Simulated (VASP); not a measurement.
Level of theory: PBE GGA, VASP's PBE PAW potentials (set 64) (plane waves; VASP 6.6.1).

Input for VASP

**KPOINTS**
```
Automatic mesh
0
Gamma
6 6 6
0 0 0
```

File POSCAR:
```
SrTe
4.8035180
  0.0000000000   0.7071067497   0.7071067497
  0.7071067497   0.0000000000   0.7071067497
  0.7071067497   0.7071067497   0.0000000000
Sr Te
1 1
Cart
  0.0000000000   0.0000000000   0.0000000000
  0.7071067497   0.7071067497   0.7071067497
```

INCAR:
```
SYSTEM=SrTe
PREC=Accurate; ENCUT=400; LREAL=F
LASPH=T
EDIFF=1E-6; NELM=100; ALGO=Normal
LMAXMIX=4
ISMEAR=0; SIGMA=0.05
GGA=PE
ISIF=2
LWAVE=F; LCHARG=F
```

POTCAR, in this order: Sr_sv Te (PBE.64 set). Program: vasp_std.

The resulting files:

**OSZICAR**
```
       N       E                     dE             d eps       ncg     rms          rms(c)
DAV:   1     0.651409408835E+02    0.65141E+02   -0.59947E+03   384   0.937E+02
DAV:   2    -0.440466188175E+01   -0.69546E+02   -0.64877E+02   480   0.183E+02
DAV:   3    -0.820069459771E+01   -0.37960E+01   -0.37796E+01   496   0.413E+01
DAV:   4    -0.836376518705E+01   -0.16307E+00   -0.16296E+00   608   0.882E+00
DAV:   5    -0.836658402084E+01   -0.28188E-02   -0.28186E-02   496   0.119E+00    0.136E+01
DAV:   6    -0.825477018281E+01    0.11181E+00   -0.22733E-01   464   0.265E+00    0.826E+00
DAV:   7    -0.825966427322E+01   -0.48941E-02   -0.24934E-01   540   0.310E+00    0.101E+00
DAV:   8    -0.825891345206E+01    0.75082E-03   -0.28795E-02   468   0.816E-01    0.259E-01
DAV:   9    -0.825921928678E+01   -0.30583E-03   -0.10098E-03   516   0.238E-01    0.838E-02
DAV:  10    -0.825944665905E+01   -0.22737E-03   -0.17982E-04   460   0.944E-02    0.216E-02
DAV:  11    -0.825948011407E+01   -0.33455E-04   -0.35863E-05   488   0.398E-02    0.237E-02
DAV:  12    -0.825948143346E+01   -0.13194E-05   -0.23478E-06   520   0.908E-03    0.543E-03
DAV:  13    -0.825948153772E+01   -0.10426E-06   -0.56069E-07   352   0.418E-03
   1 F= -.82594815E+01 E0= -.82594815E+01  d E =-.507327E-18
```

**OUTCAR**
```
------------------------ aborting loop because EDIFF is reached ----------------------------------------
  FORCE on cell =-STRESS in cart. coord.  units (eV):
  Direction    XX          YY          ZZ          XY          YZ          ZX
  --------------------------------------------------------------------------------------
  Total       -0.4601825     -0.4601825     -0.4601825     -0.0000000      0.0000000      0.0000000
  in kB       -9.4075708     -9.4075708     -9.4075708     -0.0000000      0.0000000      0.0000000
  external PRESSURE =      -9.4075708 kB  Pullay stress =       0.0000000 kB
  volume of cell :       78.37
      direct lattice vectors                 reciprocal lattice vectors
     0.000000000  3.396600000  3.396600000    -0.147206030  0.147206030  0.147206030
     3.396600000  0.000000000  3.396600000     0.147206030 -0.147206030  0.147206030
     3.396600000  3.396600000  0.000000000     0.147206030  0.147206030 -0.147206030
 POSITION                                       TOTAL-FORCE (eV/Angst)
 -----------------------------------------------------------------------------------
      0.00000      0.00000      0.00000        -0.000000     -0.000000     -0.000000
      3.39660      3.39660      3.39660         0.000000      0.000000      0.000000
 -----------------------------------------------------------------------------------
    total drift:                                0.000000     -0.000000     -0.000000
  FREE ENERGIE OF THE ION-ELECTRON SYSTEM (eV)
  ---------------------------------------------------
  free  energy   TOTEN  =        -8.2594815377 eV

  energy  without entropy=       -8.2594815377  energy(sigma->0) =       -8.25948154
```
(Selected blocks of OUTCAR.)

The compound is SrTe in the rock salt structure. The cell was not relaxed at this level.
